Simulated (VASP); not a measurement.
A convergence study with VASP on Al$_{3}$Sc (L1_2): a few settings are varied, all else stays as given below, so the limit is that of these other settings. The cell's lengths are 1 % over those of the tabulated start and one atom is moved, so it is off equilibrium.

```yaml
crystal:
  lattice:
    - [4.14100, 0.00000, 0.00000]
    - [0.00000, 4.14100, 0.00000]
    - [0.00000, 0.00000, 4.14100]
  atoms:
    - { symbol: Sc, position: [0.00000, 0.00000, 0.00000] }
    - { symbol: Al, position: [0.00000, 0.50000, 0.50000] }
    - { symbol: Al, position: [0.50000, 0.00000, 0.50000] }
    - { symbol: Al, position: [0.51463, 0.50000, 0.00000] }
```

Level of theory: PBE GGA, VASP's PBE PAW potentials (set 64) (plane waves; VASP). The last row used: 550 eV cut-off, 6×6×6 Γ-centred mesh, first-order Methfessel-Paxton smearing of 0.10 eV, potentials Sc_sv Al.

```csv
setting,E (eV/atom),pressure (GPa),largest force (eV/Å),electronic steps
"ALGO = Normal, EDIFF = 1E-2",-4.8148,-2.13,0.345,9
"ALGO = Normal, EDIFF = 1E-3",-4.8148,-2.19,0.349,9
"ALGO = Normal, EDIFF = 1E-4",-4.8148,-2.16,0.347,10
"ALGO = Normal, EDIFF = 1E-5",-4.8148,-2.18,0.348,11
"ALGO = Normal, EDIFF = 1E-6",-4.8148,-2.12,0.348,13
"ALGO = Normal, EDIFF = 1E-7",-4.8148,-2.11,0.348,14
"ALGO = Normal, EDIFF = 1E-8",-4.8148,-2.12,0.348,16
"ALGO = Normal, EDIFF = 1E-9",-4.8148,-2.12,0.348,17
"ALGO = Fast, EDIFF = 1E-2",-4.8146,-0.69,0.317,13
"ALGO = Fast, EDIFF = 1E-3",-4.8149,-2.75,0.339,15
"ALGO = Fast, EDIFF = 1E-4",-4.8148,-2.60,0.351,16
"ALGO = Fast, EDIFF = 1E-5",-4.8148,-2.24,0.347,18
"ALGO = Fast, EDIFF = 1E-6",-4.8148,-2.12,0.348,22
"ALGO = Fast, EDIFF = 1E-7",-4.8148,-2.11,0.348,23
"ALGO = Fast, EDIFF = 1E-8",-4.8148,-2.12,0.348,26
"ALGO = Fast, EDIFF = 1E-9",-4.8148,-2.12,0.348,31
"ALGO = All, EDIFF = 1E-3",-4.8146,-2.30,0.355,15
"ALGO = All, EDIFF = 1E-4",-4.8147,-2.09,0.350,18
"ALGO = All, EDIFF = 1E-5",-4.8151,-0.04,0.242,24
"ALGO = All, EDIFF = 1E-6",-4.8151,-0.05,0.242,25
"ALGO = All, EDIFF = 1E-7",-4.8151,-0.07,0.244,47
"ALGO = All, EDIFF = 1E-8",-4.8151,-0.10,0.244,57
"ALGO = All, EDIFF = 1E-9",-4.8151,-0.10,0.245,60
```

Normal and Fast reach the same limit, -2.12 GPa and 0.348 eV/Å. From EDIFF = 1E-5 on, ALGO = All settles on a different electronic solution, with -0.10 GPa and 0.245 eV/Å at the tightest threshold. Its pressures and forces there are not the converged values of the other two, though the energies per atom nearly agree: a tight EDIFF alone doesn't show that a run has reached the same solution.

Left out are rungs that failed or repeat a setting and relaxations that didn't move; long series are thinned to 24 rows.

The compound is Al3Sc in the L1_2 structure. The cell was not relaxed at this level, it is distorted from the ideal structure.
